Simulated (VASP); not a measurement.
These are PBEsol GGA, VASP's PBE PAW potentials (set 64) (plane waves; VASP 6.6.1) values and carry that method's errors.

The input files of a VASP run:

File POSCAR:
```
Tm
1
    1.7509026652    -3.0326524435    -0.0000000000
    1.7509026652     3.0326524435    -0.0000000000
   -0.0000000000     0.0000000000     5.3989870437
Tm
2
Direct
  0.3333330000   0.6666670000   0.2500000000
  0.6666670000   0.3333330000   0.7500000000
```

**KPOINTS**
```
Automatic mesh
0
gamma
  11 11 6
```

**INCAR**
```
ALGO  =  Normal
EDIFF  =  1E-6
EDIFFG  =  -0.01
ENCUT  =  400
GGA  =  PS
IBRION  =  2
ISIF  =  3
ISMEAR  =  1
LASPH  =  .True.
LCHARG  =  .False.
LMAXMIX  =  6
LREAL  =  .False.
LWAVE  =  .False.
NELM  =  100
NSW  =  60
PREC  =  Accurate
SIGMA  =  0.1
SYSTEM  =  Tm
```

POTCAR, in this order: Tm_3 (PBE.64 set). Program: vasp_std.

The resulting files:

**OUTCAR**
```
 ion  position               nearest neighbor table
   1  0.333  0.667  0.250-   2 3.37   2 3.37   2 3.37   2 3.37   2 3.37   2 3.37
   2  0.667  0.333  0.750-   1 3.37   1 3.37   1 3.37   1 3.37   1 3.37   1 3.37
  LATTYP: Found a hexagonal cell.
 ALAT       =     3.5018053895
 C/A-ratio  =     1.5417724411
 Subroutine PRICEL returns:
 Original cell was already a primitive cell.
 Subroutine GETGRP returns: Found 24 space group operations
The static configuration has the point symmetry D_3d.
 The point group associated with its full space group is D_6h.
The dynamic configuration has the point symmetry D_3d.
 Subroutine INISYM returns: Found 24 space group operations
 Subroutine IBZKPT returns following result:
 Found     64 irreducible k-points:

 Following reciprocal coordinates:
            Coordinates               Weight
  0.000000  0.000000  0.000000      1.000000
  0.090909 -0.000000  0.000000      6.000000
  0.181818 -0.000000  0.000000      6.000000
  0.272727  0.000000  0.000000      6.000000
  0.363636  0.000000  0.000000      6.000000
  0.454545  0.000000  0.000000      6.000000
  0.090909  0.090909  0.000000      6.000000
...
```

**OSZICAR**
```
       N       E                     dE             d eps       ncg     rms          rms(c)
DAV:   1     0.532429054872E+02    0.53243E+02   -0.75162E+03  1688   0.110E+03
DAV:   2    -0.610154333445E+01   -0.59344E+02   -0.58210E+02  1783   0.348E+02
DAV:   3    -0.970936197810E+01   -0.36078E+01   -0.33597E+01  2769   0.554E+01
DAV:   4    -0.979033717046E+01   -0.80975E-01   -0.79653E-01  2629   0.669E+00
DAV:   5    -0.979119758145E+01   -0.86041E-03   -0.86019E-03  2354   0.646E-01    0.244E+01
DAV:   6    -0.979110852517E+01    0.89056E-04   -0.30476E-02  2609   0.198E+00    0.145E+01
DAV:   7    -0.980528341937E+01   -0.14175E-01   -0.55080E-02  2520   0.262E+00    0.370E-01
DAV:   8    -0.980491550746E+01    0.36791E-03   -0.30621E-03  2167   0.515E-01    0.740E-02
DAV:   9    -0.980492041298E+01   -0.49055E-05   -0.22469E-04  2721   0.162E-01    0.280E-02
DAV:  10    -0.980491561009E+01    0.48029E-05   -0.17828E-05  2244   0.375E-02    0.318E-02
DAV:  11    -0.980491565709E+01   -0.47000E-07   -0.13264E-06  1164   0.135E-02
   1 F= -.98049157E+01 E0= -.98059877E+01  d E =-.980492E+01
```

### OUTCAR
```
------------------------ aborting loop because EDIFF is reached ----------------------------------------
  FORCE on cell =-STRESS in cart. coord.  units (eV):
  Direction    XX          YY          ZZ          XY          YZ          ZX
  --------------------------------------------------------------------------------------
  Total       -0.0091823     -0.0091823     -0.0065716      0.0000000      0.0000000      0.0000000
  in kB       -0.2565864     -0.2565864     -0.1836344      0.0000000      0.0000000      0.0000000
  external PRESSURE =      -0.2322691 kB  Pullay stress =       0.0000000 kB
  volume of cell :       57.34
      direct lattice vectors                 reciprocal lattice vectors
     1.750902665 -3.032652443  0.000000000     0.285566988 -0.164872174  0.000000000
     1.750902665  3.032652443  0.000000000     0.285566988  0.164872174  0.000000000
     0.000000000  0.000000000  5.398987044     0.000000000  0.000000000  0.185219930
 POSITION                                       TOTAL-FORCE (eV/Angst)
 -----------------------------------------------------------------------------------
      1.75090      1.01089      1.34975        -0.000000      0.000000      0.000000
      1.75090     -1.01089      4.04924         0.000000     -0.000000      0.000000
 -----------------------------------------------------------------------------------
    total drift:                                0.000000      0.000067     -0.000012
  FREE ENERGIE OF THE ION-ELECTRON SYSTEM (eV)
  ---------------------------------------------------
  free  energy   TOTEN  =        -9.8049156571 eV

  energy  without entropy=       -9.8081317783  energy(sigma->0) =       -9.80598770

 reached required accuracy - stopping structural energy minimisation
```
(Selected blocks of OUTCAR.)

### OUTCAR
```
 val. band max:        2.9586886182   @ k =   0.1818   0.1818   0.1667

 cond. band min:       3.0030366598   @ k =   0.4545   0.0909   0.3333


 Fermi energy:         2.9956563030

 k-point     1 :       0.0000    0.0000    0.0000
  band No.  band energies     occupation
      1     -22.5887      2.00000
      2     -22.0182      2.00000
      3     -22.0182      2.00000
      4     -21.8993      2.00000
      5     -21.8993      2.00000
      6     -21.8406      2.00000
      7      -2.8090      2.00000
      8       0.6157      2.00000
      9       4.2096     -0.00000
     10       5.0240      0.00000
     11       5.0240      0.00000
     12       5.5989      0.00000
     13       5.8264      0.00000

 k-point     2 :       0.0909   -0.0000    0.0000
  band No.  band energies     occupation
      1     -22.5710      2.00000
      2     -22.0521      2.00000
      3     -22.0302      2.00000
      4     -21.9355      2.00000
      5     -21.9033      2.00000
      6     -21.8498      2.00000
      7      -2.6026      2.00000
      8       0.8169      2.00000
      9       3.9878     -0.00000
     10       4.5431     -0.00000
     11       5.2204      0.00000
     12       5.5674      0.00000
     13       5.9777      0.00000

 k-point     3 :       0.1818   -0.0000    0.0000
  band No.  band energies     occupation
      1     -22.5206      2.00000
      2     -22.1432      2.00000
      3     -22.0613      2.00000
      4     -22.0298      2.00000
      5     -21.9151      2.00000
      6     -21.8774      2.00000
      7      -2.0155      2.00000
      8       1.3448      2.00000
      9       3.4457     -0.00000
     10       3.8182     -0.00000
     11       5.0338      0.00000
     12       5.5389      0.00000
     13       5.6177      0.00000

 k-point     4 :       0.2727    0.0000    0.0000
  band No.  band energies     occupation
      1     -22.4458      2.00000
      2     -22.2633      2.00000
      3     -22.1471      2.00000
...
```

The 4f electrons are frozen in the core of the lanthanide potential, so 4f levels and their magnetism are missing. Tm is a metal: the valence and conduction band edges in OUTCAR are only the mesh levels next to the Fermi energy, not a gap.

The crystal is elemental Tm in the hcp structure. It was relaxed first. The start is the result of an earlier pass.
